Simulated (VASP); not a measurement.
All values below come from revPBE GGA, VASP's PBE PAW potentials (set 64) (plane waves; VASP).

VASP ran on this input.

### KPOINTS
```
k-points along high-symmetry lines
15
Line-mode
Reciprocal
  0.000000   0.000000   0.000000 ! GAMMA
 -0.500000  -0.500000   0.000000 ! X

 -0.500000  -0.500000   0.000000 ! X
 -0.375000  -0.375000   0.250000 ! U

 -0.375000  -0.000000   0.375000 ! K
  0.000000   0.000000   0.000000 ! GAMMA

  0.000000   0.000000   0.000000 ! GAMMA
  0.000000   0.000000   0.500000 ! L

  0.000000   0.000000   0.500000 ! L
 -0.500000  -0.250000   0.250000 ! W

 -0.500000  -0.250000   0.250000 ! W
 -0.500000  -0.500000   0.000000 ! X
```

### POSCAR
```
HgSe
1
    0.0000000000     3.1680842503     3.1680842503
    3.1680842503     0.0000000000     3.1680842503
    3.1680842503     3.1680842503     0.0000000000
Hg Se
1 1
Direct
  0.0000000000   0.0000000000   0.0000000000
  0.2500000000   0.2500000000   0.2500000000
```

### INCAR
```
ALGO = Normal
EDIFF = 1E-7
ENCUT = 520
GGA = RE
ICHARG = 11
ISMEAR = 0
LASPH = .TRUE.
LCHARG = .FALSE.
LMAXMIX = 6
LORBIT = 11
LREAL = .FALSE.
LWAVE = .FALSE.
NELM = 100
PREC = Accurate
SIGMA = 0.05
SYSTEM = HgSe
```

POTCAR, in this order: Hg Se (PBE.64 set). Program: vasp_std. Read from the step before: CHGCAR.

The resulting files:

OSZICAR:
```
       N       E                     dE             d eps       ncg     rms          rms(c)
DAV:   1     0.114567065311E+03    0.11457E+03   -0.85436E+03  2348   0.121E+03
DAV:   2     0.214334611483E+01   -0.11242E+03   -0.10712E+03  2670   0.282E+02
DAV:   3    -0.274857094973E+01   -0.48919E+01   -0.48542E+01  2720   0.589E+01
DAV:   4    -0.277962360551E+01   -0.31053E-01   -0.30376E-01  2580   0.473E+00
DAV:   5    -0.277982591218E+01   -0.20231E-03   -0.20230E-03  2740   0.357E-01
DAV:   6    -0.277982818647E+01   -0.22743E-05   -0.22742E-05  2720   0.343E-02
DAV:   7    -0.277982822262E+01   -0.36146E-07   -0.36173E-07  2705   0.373E-03
   1 F= -.27798282E+01 E0= -.27781080E+01  d E =-.344038E-02
```

File OUTCAR:
```
 val. band max:        0.7369525719   @ k =   0.0000   0.0000   0.0000

 cond. band min:       0.8170754612   @ k =   0.0000   0.0000   0.0357



 k-point     1 :       0.0000    0.0000    0.0000
  band No.  band energies     occupation
      1     -11.9032      2.00000
      2      -5.7763      2.00000
      3      -5.7763      2.00000
      4      -5.7763      2.00000
      5      -5.2297      2.00000
      6      -5.2297      2.00000
      7      -0.2585      2.00000
      8       0.7370      1.50339
      9       0.7370      1.50339
     10       0.7370      1.50339
     11       6.4073      0.00000
     12       6.4073      0.00000
     13       6.4073      0.00000

 k-point     2 :      -0.0357   -0.0357    0.0000
  band No.  band energies     occupation
      1     -11.8977      2.00000
      2      -5.7753      2.00000
      3      -5.7726      2.00000
      4      -5.7726      2.00000
      5      -5.2311      2.00000
      6      -5.2287      2.00000
      7      -0.3818      2.00000
      8       0.7088      1.85993
      9       0.7088      1.85993
     10       0.8666      0.00281
     11       6.3199      0.00000
     12       6.4448      0.00000
     13       6.4448      0.00000

 k-point     3 :      -0.0714   -0.0714    0.0000
  band No.  band energies     occupation
      1     -11.8812      2.00000
      2      -5.7720      2.00000
      3      -5.7612      2.00000
      4      -5.7612      2.00000
      5      -5.2353      2.00000
      6      -5.2258      2.00000
      7      -0.6499      2.00000
      8       0.6273      1.99984
      9       0.6273      1.99984
     10       1.1525      0.00000
     11       6.0974      0.00000
     12       6.5545      0.00000
     13       6.5545      0.00000

 k-point     4 :      -0.1071   -0.1071    0.0000
  band No.  band energies     occupation
      1     -11.8545      2.00000
      2      -5.7656      2.00000
      3      -5.7425      2.00000
      4      -5.7425      2.00000
...
```

The density is held fixed in this step, so its total energy and stress have no physical meaning. Unless said otherwise, spin-orbit coupling is left out, though it shifts the bands of the heavy elements here.

The compound is HgSe in the zinc blende structure. It was relaxed first, which changed the volume by +13 %.
